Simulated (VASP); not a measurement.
# BiO (P4/mmm) in VASP: single point with r2SCAN

Aim: the single point of BiO with r2SCAN.

All numbers are computed with VASP 6.6.1; they aren't measurements. Logs are shortened: lines on timing, memory, paths and dates and some standing lists are left out, and cuts for length are marked.

**1. The cell of the first run**

It takes space group P4/mmm (No. 123, tetragonal). The conventional cell has a = 3.437 Å, b = 3.437 Å, c = 3.369 Å, α = 90.00°, β = 90.00°, γ = 90.00°. Bi (site symmetry 4/mmm) has 4 O at 2.43 Å within 3.2 Å. O (site symmetry 4/mmm) has 4 Bi at 2.43 Å within 3.2 Å.

**2. Single point, r2SCAN**

Input file POSCAR:

```
BiO
1.0
    3.4365283478      0.0000000000      0.0000000000
    0.0000000000      3.4365283478      0.0000000000
    0.0000000000      0.0000000000      3.3689699304
Bi O
1 1
Direct
    0.0000000000      0.0000000000      0.0000000000
    0.5000000000      0.5000000000      0.0000000000
```

Input file INCAR.step1:

```
SYSTEM = BiO
ALGO = Normal
EDIFF = 1E-5
ENCUT = 660
GGA = PE
GGA_COMPAT = .FALSE.
ISMEAR = 0
LASPH = .TRUE.
LCHARG = .FALSE.
LREAL = .FALSE.
LWAVE = .TRUE.
NBANDS = 18
NELM = 120
PREC = Accurate
SIGMA = 0.1
```

Input file INCAR.step2:

```
SYSTEM = BiO
ALGO = Normal
EDIFF = 1E-6
ENCUT = 660
GGA_COMPAT = .FALSE.
ISIF = 2
ISMEAR = 0
ISTART = 1
LASPH = .TRUE.
LCHARG = .FALSE.
LMIXTAU = .TRUE.
LREAL = .FALSE.
LWAVE = .FALSE.
METAGGA = R2SCAN
NBANDS = 18
NELM = 120
PREC = Accurate
SIGMA = 0.1
```

Input file KPOINTS:

```
k-points
0
G
  14 14 14
  0 0 0
```

Potentials or basis: VASP PAW PBE potentials, release 64 (Bi_d, O).

On the command line:

```sh
> cat potpaw_PBE.64/Bi_d/POTCAR potpaw_PBE.64/O/POTCAR > POTCAR
> cp INCAR.step1 INCAR
> mpirun -np 1 vasp_std > vasp.out
> cp INCAR.step2 INCAR
> mpirun -np 1 vasp_std > vasp.out
```

OUTCAR:

```text
SYSTEM = BiO
   EDIFF = 1E-6
   ENCUT = 660
   ISIF = 2
   ISMEAR = 0
   ISTART = 1
   LASPH = .TRUE.
   LREAL = .FALSE.
   METAGGA = R2SCAN
   NELM = 120
   PREC = Accurate

 ion  position               nearest neighbor table
   1  0.000  0.000  0.000-   2 2.43   2 2.43   2 2.43   2 2.43
   2  0.500  0.500  0.000-   1 2.43   1 2.43   1 2.43   1 2.43

  LATTYP: Found a simple tetragonal cell.
 ALAT       =     3.4365283478
 C/A-ratio  =     0.9803410854

  Lattice vectors:

 A1 = (   3.4365283478,   0.0000000000,   0.0000000000)
 A2 = (   0.0000000000,   3.4365283478,   0.0000000000)
 A3 = (   0.0000000000,   0.0000000000,   3.3689699304)

Analysis of symmetry for initial positions (statically):
=====================================================================
 Subroutine PRICEL returns:
 Original cell was already a primitive cell.

 Routine SETGRP: Setting up the symmetry group for a
 simple tetragonal supercell.

 Subroutine GETGRP returns: Found 16 space group operations
 (whereof 16 operations were pure point group operations)
 out of a pool of 16 trial point group operations.

The static configuration has the point symmetry D_4h.

Analysis of symmetry for dynamics (positions and initial velocities):
=====================================================================
 Subroutine PRICEL returns:
 Original cell was already a primitive cell.

 Routine SETGRP: Setting up the symmetry group for a
 simple tetragonal supercell.

 Subroutine GETGRP returns: Found 16 space group operations
 (whereof 16 operations were pure point group operations)
 out of a pool of 16 trial point group operations.

The dynamic configuration has the point symmetry D_4h.

 Subroutine INISYM returns: Found 16 space group operations
 (whereof 16 operations are pure point group operations),
 and found     1 'primitive' translations

----------------------------------------------------------------------------------------

                                     Primitive cell

  volume of cell :      39.7866

  direct lattice vectors                    reciprocal lattice vectors
     3.436528348  0.000000000  0.000000000     0.290991343  0.000000000  0.000000000
     0.000000000  3.436528348  0.000000000     0.000000000  0.290991343  0.000000000
     0.000000000  0.000000000  3.368969930     0.000000000  0.000000000  0.296826633

  length of vectors
     3.436528348  3.436528348  3.368969930     0.290991343  0.290991343  0.296826633

  position of ions in fractional coordinates (direct lattice)
     0.000000000  0.000000000  0.000000000
     0.500000000  0.500000000  0.000000000

  ion indices of the primitive-cell ions
   primitive index   ion index
                 1           1
                 2           2

----------------------------------------------------------------------------------------

 KPOINTS: k-points

Automatic generation of k-mesh.
 Grid dimensions read from file:
 generate k-points for:   14   14   14

 Generating k-lattice:

  Cartesian coordinates                     Fractional coordinates (reciprocal lattice)
     0.020785096  0.000000000  0.000000000     0.071428571  0.000000000  0.000000000
     0.000000000  0.020785096  0.000000000     0.000000000  0.071428571  0.000000000
     0.000000000  0.000000000  0.021201902     0.000000000  0.000000000  0.071428571

  Length of vectors
     0.020785096  0.020785096  0.021201902

  Shift w.r.t. Gamma in fractional coordinates (k-lattice)
     0.000000000  0.000000000  0.000000000

 Subroutine IBZKPT returns following result:
 ===========================================

 Found    288 irreducible k-points:

 Following reciprocal coordinates:
            Coordinates               Weight
  0.000000  0.000000  0.000000      1.000000
  0.071429  0.000000  0.000000      4.000000
  0.142857  0.000000  0.000000      4.000000
  0.214286  0.000000  0.000000      4.000000
  0.285714  0.000000  0.000000      4.000000
  0.357143  0.000000  0.000000      4.000000
[... 16 lines left out ...]
  0.285714  0.214286  0.000000      8.000000
  0.357143  0.214286  0.000000      8.000000
 [... further k-points ...]
   k-points           NKPTS =    288   k-points in BZ     NKDIM =    288   number of bands    NBANDS=     18
   number of dos      NEDOS =    301   number of ions     NIONS =      2
   total plane-waves  NPLWV =  25200
   dimension x,y,z NGX =    30 NGY =   30 NGZ =   28
   dimension x,y,z NGXF=    60 NGYF=   60 NGZF=   56
   ions per type =               1   1
   NGX,Y,Z   is equivalent  to a cutoff of  14.51, 14.51, 13.82 a.u.
   NGXF,Y,Z  is equivalent  to a cutoff of  29.03, 29.03, 27.63 a.u.
 SYSTEM =  BiO
   PREC   = accura    normal or accurate (medium, high low for compatibility)
   ISTART =      1    job   : 0-new  1-cont  2-samecut
   ICHARG =      0    charge: 1-file 2-atom 10-const
   ISPIN  =      1    spin polarized calculation?
   LNONCOLLINEAR =      F non collinear calculations
   LSORBIT =      F    spin-orbit coupling
   LASPH  =      T    aspherical Exc in radial PAW
   ENCUT  =  660.0 eV  48.51 Ry    6.96 a.u.   7.20  7.20  7.06*2*pi/ulx,y,z
   NELM   =    120;   NELMIN=  2; NELMDL=  0     # of ELM steps
   EDIFF  = 0.1E-05   stopping-criterion for ELM
   LREAL  =      F    real-space projection
   EDIFFG = 0.1E-04   stopping-criterion for IOM
   NSW    =      0    number of steps for IOM
   IBRION =     -1    ionic relax: 0-MD 1-quasi-New 2-CG
   NFREE  =      0    steps in history (QN), initial steepest desc. (CG)
   ISIF   =      2    stress and relaxation
   ISYM   =      2    0-nonsym 1-usesym 2-fastsym
   POTIM  = 0.5000    time-step for ionic-motion
   TEBEG  =    0.0;   TEEND  =   0.0 temperature during run
   PSTRESS=    0.0 pullay stress
   NELECT =      21.0000    total number of electrons
   NUPDOWN=      -1.0000    fix difference up-down
   EMIN   =  10.00;   EMAX   =-10.00  energy-range for DOS
   EFERMI =   0.00;   METHOD = LEGACY
   ISMEAR =     0;   SIGMA  =   0.10  broadening in eV -4-tet -1-fermi 0-gaus
   EFERMI_NEDOS =   21; number of points for ismear=-14 and -15
   IALGO  =     38    algorithm
   IMIX   =      4    mixing-type and parameters
     AMIX     =   0.40;   BMIX     =  1.00
     AMIX_MAG =   1.60;   BMIX_MAG =  1.00
  volume/ion in A,a.u.               =      19.89       134.25
  Fermi-wavevector in a.u.,A,eV,Ry     =   1.323028  2.500160 23.815668  1.750402
  Thomas-Fermi vector in A             =   2.452666
   LORBIT       =      0    0 simple, 1 ext, 2 COOP (PROOUT), +10 PAW based schemes
   METAGGA = R2SCAN    functional components
   LHFCALC =     F    Hartree Fock is set to
   AEXX    =    0.0000 exact exchange contribution
   IVDW    =     0    specifies the selected vdW correction
   LEPSILON=     F    determine dielectric tensor
   LRPA    =     F    only Hartree local field effects (RPA)
 non-spin polarized calculation
 Gauss-broadening in eV      SIGMA  =   0.10
  energy-cutoff  :      660.00
  volume of cell :       39.79
 maximum number of plane-waves:      1560
 NGX is ok and might be reduce to    30
   NGX = 15   NGY = 15   NGZ = 15

 number of electron      21.0000000 magnetization

 Free energy of the ion-electron system (eV)
  ---------------------------------------------------
  ext. energy  EPLUGINS =         0.00000000
  ---------------------------------------------------
  free energy    TOTEN  =       -65.87673206 eV

  energy without entropy =      -65.87486706  energy(sigma->0) =      -65.87579956

 E-fermi :   6.5642     XC(G=0): -10.8120

 val. band max:        6.5514613994   @ k =   0.5000   0.3571   0.2857
 cond. band min:       6.5722170179   @ k =   0.2143   0.2143   0.2857
 fundamental gap:      0.0207556186
 Fermi energy:         6.5642469911

 k-point     1 :       0.0000    0.0000    0.0000
  band No.  band energies     occupation
      1     -17.7033      2.00000
      2     -17.6665      2.00000
      3     -17.4632      2.00000
      4     -17.3783      2.00000
      5     -17.3783      2.00000
      6     -13.2637      2.00000
[... 10 lines left out ...]
     17      23.4684      0.00000
     18      24.1346      0.00000

 k-point     2 :       0.0714    0.0000    0.0000
  band No.  band energies     occupation
      1     -17.6977      2.00000
      2     -17.6593      2.00000
      3     -17.4675      2.00000
      4     -17.3808      2.00000
      5     -17.3781      2.00000
      6     -13.2419      2.00000
[... 10 lines left out ...]
     17      23.2139      0.00000
     18      23.3214      0.00000

 k-point     3 :       0.1429    0.0000    0.0000
  band No.  band energies     occupation
      1     -17.6852      2.00000
      2     -17.6359      2.00000
      3     -17.4798      2.00000
      4     -17.3877      2.00000
      5     -17.3775      2.00000
      6     -13.1788      2.00000
[... 10 lines left out ...]
     17      21.9007      0.00000
     18      22.7333      0.00000

 k-point     4 :       0.2143    0.0000    0.0000
  band No.  band energies     occupation
      1     -17.6715      2.00000
      2     -17.5979      2.00000
      3     -17.4973      2.00000
      4     -17.3977      2.00000
      5     -17.3767      2.00000
      6     -13.0825      2.00000
[... 375 lines left out ...]
      4     -17.3965      2.00000
      5     -17.3947      2.00000
      6     -12.8473      2.00000
[... 10 lines left out ...]
     17      21.2262      0.00000
     18      21.4573      0.00000

 k-point    23 :       0.2857    0.2143    0.0000
  band No.  band energies     occupation
      1     -17.6227      2.00000
      2     -17.5819      2.00000
      3     -17.5297      2.00000
      4     -17.4064      2.00000
      5     -17.3943      2.00000
      6     -12.7027      2.00000
[... 10 lines left out ...]
     17      20.7864      0.00000
     18      21.1885      0.00000

 k-point    24 :       0.3571    0.2143    0.0000
  band No.  band energies     occupation
      1     -17.6476      2.00000
      2     -17.5720      2.00000
      3     -17.5029      2.00000
      4     -17.4160      2.00000
      5     -17.3932      2.00000
      6     -12.5648      2.00000
[... 10 lines left out ...]
     17      20.6454      0.00000
     18      21.0656      0.00000

 [... further k-points ...]

------------------------ aborting loop because EDIFF is reached ----------------------------------------

  FORCE on cell =-STRESS in cart. coord.  units (eV):
  Direction    XX          YY          ZZ          XY          YZ          ZX
  --------------------------------------------------------------------------------------
  -------------------------------------------------------------------------------------
  Total       -0.7705548     -0.7705548     -0.3880928      0.0000000     -0.0000000      0.0000000
  in kB      -31.0296687    -31.0296687    -15.6282064      0.0000000     -0.0000000      0.0000000
  external PRESSURE =     -25.8958479 kB  Pullay stress =       0.0000000 kB

 VOLUME and BASIS-vectors are now :
 -----------------------------------------------------------------------------
  energy-cutoff  :      660.00
  volume of cell :       39.79
      direct lattice vectors                 reciprocal lattice vectors
     3.436528348  0.000000000  0.000000000     0.290991343  0.000000000  0.000000000
     0.000000000  3.436528348  0.000000000     0.000000000  0.290991343  0.000000000
     0.000000000  0.000000000  3.368969930     0.000000000  0.000000000  0.296826633

 POSITION                                       TOTAL-FORCE (eV/Angst)
 -----------------------------------------------------------------------------------
      0.00000      0.00000      0.00000         0.000000      0.000000      0.000000
      1.71826      1.71826      0.00000         0.000000      0.000000      0.000000
 -----------------------------------------------------------------------------------
    total drift:                                0.000000      0.000000      0.000000

  FREE ENERGIE OF THE ION-ELECTRON SYSTEM (eV)
  ---------------------------------------------------
  free  energy   TOTEN  =       -65.8767320624 eV

  energy  without entropy=      -65.8748670611  energy(sigma->0) =      -65.87579956
```

Wall time 14 min (1 thread of Oxide Virtual Turin-like, shared host); peak memory 0.35 GiB.

What came out:

```
Free energy            : -65.8767 eV
Pressure               : -2.6 GPa
Band gap on the k mesh : zero (an odd number of electrons rules out a gap without spin polarisation)
```

Caveat: the PAW data sets were made with another functional, which shifts forces and pressure a little; spin-orbit coupling is left out, which moves the levels of the heavy elements; an odd number of electrons without spin polarisation forces a metal; a magnetic or distorted state may lie lower.

The gap in the log of VASP goes by the Fermi energy; the results here count the filled bands.